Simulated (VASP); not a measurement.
# 2H-WTe2 monolayer and its bilayer, part 2 of 6

What are the lattice, gap and band positions of 2H-WTe2 monolayer, and what does a second sheet change?

VASP 6.6.1, plane waves and PAW; the level of theory is named at each step.

So far, gap on the k-mesh (eV): step 2 (relaxing the monolayer) 1.14.

## Step 3: A second relaxation

Level of this step: optB86b-vdW, no spin polarisation; plane waves and PAW (W, Te) (VASP).

The plane waves were chosen for the start cell, so the relaxation is repeated from its end.

Input file INCAR:

```
SYSTEM = Te2W
PREC = Normal
ENCUT = 350
EDIFF = 1E-06
NELM = 120
ISMEAR = 0
SIGMA = 0.03
LREAL = .FALSE.
ALGO = Normal
GGA = MK
AGGAC = 0
LUSE_VDW = .TRUE.
PARAM1 = 0.1234
PARAM2 = 1
LASPH = .TRUE.
NBANDS = 15
LORBIT = 11
LWAVE = .FALSE.
LCHARG = .FALSE.
KPAR = 4
IBRION = 2
NSW = 30
ISIF = 3
EDIFFG = -0.015
POTIM = 0.4
IDIPOL = 3
LDIPOL = .TRUE.
DIPOL = 0.5 0.5 0.5
LATTICE_CONSTRAINTS = .TRUE. .TRUE. .FALSE.
```

Input file POSCAR:

```
Te2W
1.0
    3.5237480787      0.0000000000      0.0000000000
   -1.7618740393      3.0516553527      0.0000000000
    0.0000000000      0.0000000000     22.0000000000
W Te
1 2
Direct
    0.3333333333      0.6666666667      0.5000000000
    0.6666666667      0.3333333333      0.4172379917
    0.6666666667      0.3333333333      0.5827620083
```

Input file KPOINTS:

```
Automatic mesh
0
Gamma
12 12 1
0 0 0
```

Potentials, in the order of the species: W and Te (PBE family, release 64).

The run is started by

```
$ mpirun -np 4 vasp_std
```

The program printed:

```text
[banner, memory and clock lines left out]
running    4 mpi-ranks, on    1 nodes
 distrk:  each k-point on    1 cores,    4 groups
 distr:  one band on    1 cores,    1 groups

 POSCAR found type information on POSCAR W Te
 POSCAR found :  2 types and       3 ions
 [... a notice as in an earlier step ...]

 [... a notice as in an earlier step ...]

 LDA part: xc-table for (Slater+PW92), standard interpolation
 POSCAR, INCAR and KPOINTS ok, starting setup
 FFT: planning ... GRIDC
 FFT: planning ... GRID_SOFT
 FFT: planning ... GRID
 WAVECAR not read
 entering main loop
       N       E                     dE             d eps       ncg     rms          rms(c)
DAV:   1     0.985222649826E+02    0.98522E+02   -0.46642E+03   570   0.636E+02
DAV:   2    -0.401781415491E+01   -0.10254E+03   -0.95402E+02   856   0.133E+02
DAV:   3    -0.139485634107E+02   -0.99307E+01   -0.97855E+01   808   0.489E+01
DAV:   4    -0.142204272970E+02   -0.27186E+00   -0.27112E+00   761   0.103E+01
DAV:   5    -0.142276091333E+02   -0.71818E-02   -0.71813E-02   901   0.155E+00    0.195E+01
DAV:   6    -0.137127102908E+02    0.51490E+00   -0.17535E+00   817   0.794E+00    0.898E+00
DAV:   7    -0.136516064339E+02    0.61104E-01   -0.13623E+00   717   0.758E+00    0.443E+00
DAV:   8    -0.135121698958E+02    0.13944E+00   -0.24106E-01   717   0.370E+00    0.935E-01
DAV:   9    -0.135098100369E+02    0.23599E-02   -0.62109E-02   752   0.146E+00    0.310E-01
DAV:  10    -0.135082023450E+02    0.16077E-02   -0.38761E-03   773   0.438E-01    0.264E-01
DAV:  11    -0.135073327933E+02    0.86955E-03   -0.72158E-04   759   0.154E-01    0.168E-01
DAV:  12    -0.135068613971E+02    0.47140E-03   -0.38525E-04   798   0.124E-01    0.831E-02
DAV:  13    -0.135062089151E+02    0.65248E-03   -0.22071E-04   696   0.701E-02    0.313E-02
DAV:  14    -0.135059807469E+02    0.22817E-03   -0.41674E-05   745   0.320E-02    0.275E-02
DAV:  15    -0.135057963872E+02    0.18436E-03   -0.24804E-05   682   0.265E-02    0.216E-02
DAV:  16    -0.135057891795E+02    0.72077E-05   -0.29408E-05   577   0.287E-02    0.623E-03
DAV:  17    -0.135058178568E+02   -0.28677E-04   -0.10197E-05   653   0.134E-02    0.580E-03
DAV:  18    -0.135058463586E+02   -0.28502E-04   -0.11147E-05   680   0.120E-02    0.328E-03
DAV:  19    -0.135058501159E+02   -0.37573E-05   -0.51215E-07   633   0.336E-03    0.216E-03
DAV:  20    -0.135058515455E+02   -0.14296E-05   -0.65689E-08   495   0.133E-03    0.151E-03
DAV:  21    -0.135058524144E+02   -0.86893E-06   -0.53475E-08   509   0.112E-03
   1 F= -.13505852E+02 E0= -.13505852E+02  d E =-.135059E+02
 curvature:   0.00 expect dE= 0.000E+00 dE for cont linesearch  0.000E+00
 trial: gam= 0.00000 g(F)=  0.871E-06 g(S)=  0.393E-07 ort = 0.000E+00 (trialstep = 0.100E+01)
 search vector abs. value=  0.911E-06
 reached required accuracy - stopping structural energy minimisation
```

Elapsed: 65 s, on 4 MPI ranks of Intel Xeon Platinum 8259CL at 2.50GHz (Skylake/Cascade Lake), shared host; peak memory 1.5 GiB; 4 min of CPU time.

From OUTCAR (step 3):

```text
  LATTYP: Found a hexagonal cell.
 ALAT       =     3.5237480787
 C/A-ratio  =     6.2433521094

The static configuration has the point symmetry D_3h.

 Found     19 irreducible k-points:

   ENCUT  =  350.0 eV  25.72 Ry    5.07 a.u.   5.38  5.38 33.56*2*pi/ulx,y,z

   NELECT =      18.0000    total number of electrons

 E-fermi :  -0.9415

 k-point     1 :       0.0000    0.0000    0.0000
  band No.  band energies     occupation
    ...
      5      -2.8452      2.00000
      6      -2.8452      2.00000
      7      -1.9291      2.00000
      8      -1.9291      2.00000
      9      -1.6641      2.00000
     10       2.0783      0.00000
     11       2.0783      0.00000
     12       2.3341      0.00000
     13       2.3341      0.00000
     14       2.4635      0.00000
    ...

 k-point     2 :       0.0833    0.0000    0.0000
  band No.  band energies     occupation
    ...
      5      -3.1094      2.00000
      6      -2.7599      2.00000
      7      -2.0758      2.00000
      8      -1.9306      2.00000
      9      -1.6668      2.00000
     10       1.7018      0.00000
     11       1.7104      0.00000
     12       2.1298      0.00000
     13       2.1911      0.00000
     14       2.7045      0.00000
    ...

Total vdW correction in eV:      3.5517982

  Total        0.0012359      0.0012359     -0.0683391      0.0000000     -0.0000000     -0.0000000
  in kB        0.0083702      0.0083702     -0.4628249      0.0000000     -0.0000000     -0.0000000
  external PRESSURE =      -0.1486948 kB  Pullay stress =       0.0000000 kB

  energy-cutoff  :      350.00
  volume of cell :      236.57
      direct lattice vectors                 reciprocal lattice vectors
     3.523748079  0.000000000  0.000000000     0.283788732  0.163845501  0.000000000
    -1.761874039  3.051655353  0.000000000     0.000000000  0.327691002  0.000000000
     0.000000000  0.000000000 22.000000000     0.000000000  0.000000000  0.045454545

 POSITION                                       TOTAL-FORCE (eV/Angst)
 -----------------------------------------------------------------------------------
     -0.00000      2.03444     11.00000        -0.000000      0.000000      0.000000
      1.76187      1.01722      9.17924         0.000000      0.000000      0.003360
      1.76187      1.01722     12.82076         0.000000      0.000000     -0.003360
 -----------------------------------------------------------------------------------
    total drift:                               -0.000004      0.000002      0.000000

  FREE ENERGIE OF THE ION-ELECTRON SYSTEM (eV)
  ---------------------------------------------------
  free  energy   TOTEN  =       -13.5058524144 eV

  energy  without entropy=      -13.5058524144  energy(sigma->0) =      -13.50585241

Total vdW correction in eV:      3.5517915

 vacuum level on the upper side and lower side of the slab         3.602         3.602

 total charge
# of ion       s       p       d       tot
------------------------------------------
    1        0.505   0.512   4.179   5.196
    2        1.382   1.999   0.065   3.446
    3        1.382   1.999   0.065   3.446
--------------------------------------------------
tot          3.269   4.511   4.310  12.089

[... 5 parts as in an earlier step ...]

[... 7 further parts left out ...]
```

CONTCAR:

```
Te2W
   1.00000000000000
     3.5237480787000002    0.0000000000000000    0.0000000000000000
    -1.7618740393000001    3.0516553527000001    0.0000000000000000
     0.0000000000000000    0.0000000000000000   22.0000000000000000
  W               Te
     1     2
Direct
     0.3333333332999970    0.6666666667000030    0.5000000000000000
     0.6666666667000030    0.3333333332999970    0.4172379916999986
     0.6666666667000030    0.3333333332999970    0.5827620083000014
```

Little changed from the start: no atom moved by 0.005 Å and no cell edge by 0.1 %.

This step gave:

```yaml
electronic_steps: 21
fermi_energy: -0.9415 eV
```

The start already met the threshold, so nothing moved.

(Part 2 of 6 ends here.)

[Lines on the potential files, build, host, timing and source positions are cut from VASP's logs without a mark.]

[Logs are printed without paths, hosts, clocks, repeated set-up lines and the standing remarks that a program may print on its own settings, such as how far it seeks lower states.]

[Hosts, paths, dates, database ids (printed as entryN), source tags and the programs' standing remarks are cut or masked in the printed files.]

[Runs that stopped without an error message from VASP are left out.]

[In band tables of VASP the shares of atoms and orbitals are scaled to a sum of 1 inside the atoms' spheres.]
